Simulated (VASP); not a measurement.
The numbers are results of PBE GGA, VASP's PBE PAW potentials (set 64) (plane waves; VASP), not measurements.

A VASP calculation is set up with these files.

### KPOINTS
```
Automatic
0
gamma
  4 4 4
```

File POSCAR:
```
Ga8As3Sb5
1
    0.0000000000     6.0519461517     6.0493503252
    6.0493503252    -0.0000000000     6.0493503252
    6.0493503252     6.0519461517    -0.0000000000
Ga Sb As
8 5 3
Direct
  0.0053117394   0.0042883714   0.9861115178
  0.0088546142   0.9905598093   0.5088546142
  0.9917309622   0.5088546142   0.9905598093
  0.0088546142   0.4917309622   0.5088546142
  0.5042883714   0.9861115178   0.0042883714
  0.4861115178   0.0042883714   0.5053117394
  0.5042883714   0.5053117394   0.0042883714
  0.4905598093   0.5088546142   0.4917309622
  0.1249203052   0.1250796948   0.1250796948
  0.1249203052   0.6249203052   0.1250796948
  0.6250000000   0.1250000000   0.1250000000
  0.6250796948   0.1250796948   0.6249203052
  0.6250796948   0.6249203052   0.6249203052
  0.1253275227   0.1246724773   0.6253275227
  0.1250000000   0.6250000000   0.6250000000
  0.6246724773   0.6253275227   0.1246724773
```

**INCAR**
```
LMAXMIX = 4   # l cut-off of mixed one-centre charges
SYSTEM = Ga8As3Sb5
SIGMA = 0.1
LCHARG = .False.
ENCUT = 400   # plane-wave cut-off (eV)
NELM = 100
GGA = PE
LREAL = Auto   # projection in real space or not
EDIFF = 1E-6   # SCF stop (eV)
ISIF = 3   # ions, shape and volume
NSW = 60   # most ionic steps
IBRION = 2   # conjugate gradients
ALGO = Normal
PREC = Accurate
ISMEAR = 1
EDIFFG = -0.02   # ionic stop
LWAVE = .False.
LASPH = .True.   # aspherical one-centre terms
```

POTCAR, in this order: Ga_d Sb As (PBE.64 set). Program: vasp_std.

The resulting files:

**OSZICAR**
```
       N       E                     dE             d eps       ncg     rms          rms(c)
DAV:   1     0.127050212211E+04    0.12705E+04   -0.52731E+04  2320   0.185E+03
DAV:   2     0.170462690305E+03   -0.11000E+04   -0.10666E+04  2500   0.524E+02
DAV:   3    -0.425343615084E+02   -0.21300E+03   -0.20020E+03  2584   0.171E+02
DAV:   4    -0.609573291845E+02   -0.18423E+02   -0.18040E+02  2746   0.498E+01
DAV:   5    -0.618329813802E+02   -0.87565E+00   -0.86830E+00  2976   0.114E+01    0.852E+00
DAV:   6    -0.612626083660E+02    0.57037E+00   -0.13279E+00  3016   0.825E+00    0.507E+00
DAV:   7    -0.611850995465E+02    0.77509E-01   -0.78732E-01  2562   0.314E+00    0.110E+00
DAV:   8    -0.611870450420E+02   -0.19455E-02   -0.14701E-01  2670   0.273E+00    0.249E-01
DAV:   9    -0.611908420539E+02   -0.37970E-02   -0.25996E-02  2784   0.968E-01    0.125E-01
DAV:  10    -0.611915911440E+02   -0.74909E-03   -0.25134E-03  3180   0.228E-01    0.833E-02
DAV:  11    -0.611923268465E+02   -0.73570E-03   -0.11618E-03  2468   0.880E-02    0.221E-02
DAV:  12    -0.611923757400E+02   -0.48893E-04   -0.14938E-04  2620   0.493E-02    0.150E-02
DAV:  13    -0.611923853103E+02   -0.95703E-05   -0.34885E-05  2032   0.159E-02    0.690E-03
DAV:  14    -0.611923888378E+02   -0.35275E-05   -0.42950E-06  2152   0.776E-03    0.265E-03
DAV:  15    -0.611923896817E+02   -0.84396E-06   -0.12942E-06  1578   0.495E-03
   1 F= -.61192390E+02 E0= -.61192349E+02  d E =-.611924E+02
       N       E                     dE             d eps       ncg     rms          rms(c)
DAV:   1    -0.612219576224E+02   -0.29569E-01   -0.48403E-01  2928   0.519E+00    0.101E+00
DAV:   2    -0.612003511279E+02    0.21606E-01   -0.78635E-02  2792   0.233E+00    0.460E-01
DAV:   3    -0.611945515150E+02    0.57996E-02   -0.10718E-02  2928   0.688E-01    0.983E-02
DAV:   4    -0.611940196208E+02    0.53189E-03   -0.27364E-03  2580   0.361E-01    0.347E-02
DAV:   5    -0.611940112301E+02    0.83907E-05   -0.25856E-04  2628   0.115E-01    0.156E-02
DAV:   6    -0.611940134096E+02   -0.21796E-05   -0.11661E-04  2876   0.689E-02    0.798E-03
DAV:   7    -0.611940131006E+02    0.30902E-06   -0.17928E-05  3452   0.222E-02    0.419E-03
DAV:   8    -0.611940135137E+02   -0.41314E-06   -0.14931E-06  1564   0.455E-03
   2 F= -.61194014E+02 E0= -.61193918E+02  d E =-.162383E-02
       N       E                     dE             d eps       ncg     rms          rms(c)
DAV:   1    -0.611955364125E+02   -0.15233E-02   -0.28063E-02  2904   0.126E+00    0.244E-01
DAV:   2    -0.611942845875E+02    0.12518E-02   -0.45498E-03  2800   0.558E-01    0.111E-01
DAV:   3    -0.611939498517E+02    0.33474E-03   -0.62320E-04  2964   0.167E-01    0.234E-02
DAV:   4    -0.611939223851E+02    0.27467E-04   -0.15668E-04  2568   0.861E-02    0.843E-03
DAV:   5    -0.611939224479E+02   -0.62806E-07   -0.14766E-05  2502   0.274E-02    0.372E-03
DAV:   6    -0.611939235045E+02   -0.10566E-05   -0.65825E-06  2204   0.169E-02    0.188E-03
DAV:   7    -0.611939235054E+02   -0.85856E-09   -0.76776E-07  1328   0.649E-03
   3 F= -.61193924E+02 E0= -.61193816E+02  d E =-.153382E-02
       N       E                     dE             d eps       ncg     rms          rms(c)
DAV:   1    -0.611944888535E+02   -0.56535E-03   -0.83809E-03  2904   0.689E-01    0.133E-01
DAV:   2    -0.611941185480E+02    0.37031E-03   -0.13345E-03  2752   0.301E-01    0.605E-02
DAV:   3    -0.611940143770E+02    0.10417E-03   -0.18228E-04  2976   0.906E-02    0.127E-02
DAV:   4    -0.611940028953E+02    0.11482E-04   -0.45790E-05  2576   0.465E-02    0.462E-03
DAV:   5    -0.611940021904E+02    0.70495E-06   -0.44332E-06  2036   0.151E-02
   4 F= -.61194002E+02 E0= -.61193901E+02  d E =-.161251E-02
       N       E                     dE             d eps       ncg     rms          rms(c)
DAV:   1    -0.611940871404E+02   -0.84245E-04   -0.20454E-03  2900   0.340E-01    0.662E-02
DAV:   2    -0.611939954129E+02    0.91728E-04   -0.33504E-04  2748   0.152E-01    0.302E-02
DAV:   3    -0.611939715759E+02    0.23837E-04   -0.46265E-05  2936   0.458E-02    0.635E-03
DAV:   4    -0.611939702639E+02    0.13121E-05   -0.11328E-05  2380   0.235E-02    0.217E-03
DAV:   5    -0.611939704110E+02   -0.14716E-06   -0.74981E-07  1334   0.671E-03
   5 F= -.61193970E+02 E0= -.61193866E+02  d E =-.158073E-02
       N       E                     dE             d eps       ncg     rms          rms(c)
DAV:   1    -0.611940493916E+02   -0.79128E-04   -0.93226E-04  2912   0.230E-01    0.444E-02
DAV:   2    -0.611940074899E+02    0.41902E-04   -0.15052E-04  2752   0.102E-01    0.202E-02
DAV:   3    -0.611939953211E+02    0.12169E-04   -0.20215E-05  2664   0.306E-02    0.427E-03
DAV:   4    -0.611939935106E+02    0.18105E-05   -0.56828E-06  2170   0.167E-02    0.138E-03
DAV:   5    -0.611939933793E+02    0.13130E-06   -0.48480E-07  1334   0.509E-03
   6 F= -.61193993E+02 E0= -.61193891E+02  d E =-.160370E-02
       N       E                     dE             d eps       ncg     rms          rms(c)
DAV:   1    -0.611948266784E+02   -0.83317E-03   -0.20877E-02  2892   0.940E-01    0.171E-01
DAV:   2    -0.611942835992E+02    0.54308E-03   -0.31148E-03  2672   0.435E-01    0.763E-02
DAV:   3    -0.611941270883E+02    0.15651E-03   -0.35929E-04  3128   0.109E-01    0.183E-02
DAV:   4    -0.611941069091E+02    0.20179E-04   -0.79877E-05  2512   0.591E-02    0.540E-03
DAV:   5    -0.611941061147E+02    0.79436E-06   -0.11457E-05  2388   0.261E-02    0.186E-03
DAV:   6    -0.611941055043E+02    0.61045E-06   -0.33586E-06  1814   0.125E-02
   7 F= -.61194106E+02 E0= -.61194010E+02  d E =-.112125E-03
```

**OUTCAR**
```
------------------------ aborting loop because EDIFF is reached ----------------------------------------
  FORCE on cell =-STRESS in cart. coord.  units (eV):
  Direction    XX          YY          ZZ          XY          YZ          ZX
  --------------------------------------------------------------------------------------
  Total       -0.0273760     -0.0277560     -0.0273760      0.0000000     -0.0000000      0.0000000
  in kB       -0.0995029     -0.1008842     -0.0995029      0.0000000     -0.0000000      0.0000000
  external PRESSURE =      -0.0999633 kB  Pullay stress =       0.0000000 kB
  volume of cell :      440.80
      direct lattice vectors                 reciprocal lattice vectors
     0.000000000  6.042573958  6.039433480    -0.082789222  0.082746195  0.082789222
     6.039433480 -0.000000000  6.039433480     0.082789222 -0.082746195  0.082789222
     6.039433480  6.042573958  0.000000000     0.082789222  0.082746195 -0.082789222
 POSITION                                       TOTAL-FORCE (eV/Angst)
 -----------------------------------------------------------------------------------
      5.98209      5.99225      0.05735        -0.001246     -0.002661      0.001246
      9.05529      3.12590      6.03557        -0.002345     -0.007983     -0.002345
      9.05529     11.98054      9.06301        -0.002345      0.007983      0.002345
      6.04330      3.12590      3.02358         0.002345     -0.007983      0.002345
      5.98209      3.07161      9.00180        -0.001246      0.002661     -0.001246
      3.07706      5.99225      2.96237         0.001246     -0.002661     -0.001246
      3.07706      3.07161      6.09678         0.001246      0.002661      0.001246
      6.04330      5.93796      6.03557         0.002345      0.007983     -0.002345
      1.51053      1.51064      1.50986        -0.004485     -0.000000     -0.000000
      4.52958      1.51064      4.52891         0.000000     -0.000000      0.004485
      1.50986      4.53193      4.52958         0.000000     -0.000000     -0.000000
      4.52958      7.55322      4.53024         0.000000     -0.000000     -0.004485
      7.54862      7.55322      7.54929         0.004485     -0.000000     -0.000000
      4.52958      4.53404      1.50986         0.000000     -0.011079     -0.000000
      7.54929      4.53193      4.52958         0.000000     -0.000000     -0.000000
      4.52958      4.52982      7.54929         0.000000      0.011079     -0.000000
 -----------------------------------------------------------------------------------
    total drift:                                0.000020      0.000023      0.000016
  FREE ENERGIE OF THE ION-ELECTRON SYSTEM (eV)
  ---------------------------------------------------
  free  energy   TOTEN  =       -61.1941055043 eV

  energy  without entropy=      -61.1938175932  energy(sigma->0) =      -61.19400953

 reached required accuracy - stopping structural energy minimisation
```
(Selected blocks of OUTCAR.)

CONTCAR:
```
Ga8As3Sb5
   1.00000000000000
     0.0000000000000000    6.0425739575229427    6.0394334803478076
     6.0394334803478076   -0.0000000000000000    6.0394334803478076
     6.0394334803478076    6.0425739575229427    0.0000000000000000
  Ga              Sb              As
     8     5     3
Direct
     0.0053312480051966    0.0041643356795207    0.9863400806357621
     0.0086562370283199    0.9907039430894634    0.5086562370283200
     0.9919835827538952    0.5086562370283200    0.9907039430894634
     0.0086562370283199    0.4919835827538953    0.5086562370283200
     0.5041643356795206    0.9863400806357621    0.0041643356795207
     0.4863400806357622    0.0041643356795207    0.5053312480051966
     0.5041643356795206    0.5053312480051966    0.0041643356795207
     0.4907039430894633    0.5086562370283200    0.4919835827538953
     0.1249447733080911    0.1250552266919089    0.1250552266919089
     0.1249447733080911    0.6249447733080911    0.1250552266919089
     0.6250000000000000    0.1250000000000000    0.1250000000000000
     0.6250552266919089    0.1250552266919089    0.6249447733080911
     0.6250552266919089    0.6249447733080911    0.6249447733080911
     0.1251747741251167    0.1248252258748833    0.6251747741251168
     0.1250000000000000    0.6250000000000000    0.6250000000000000
     0.6248252258748832    0.6251747741251168    0.1248252258748833
```
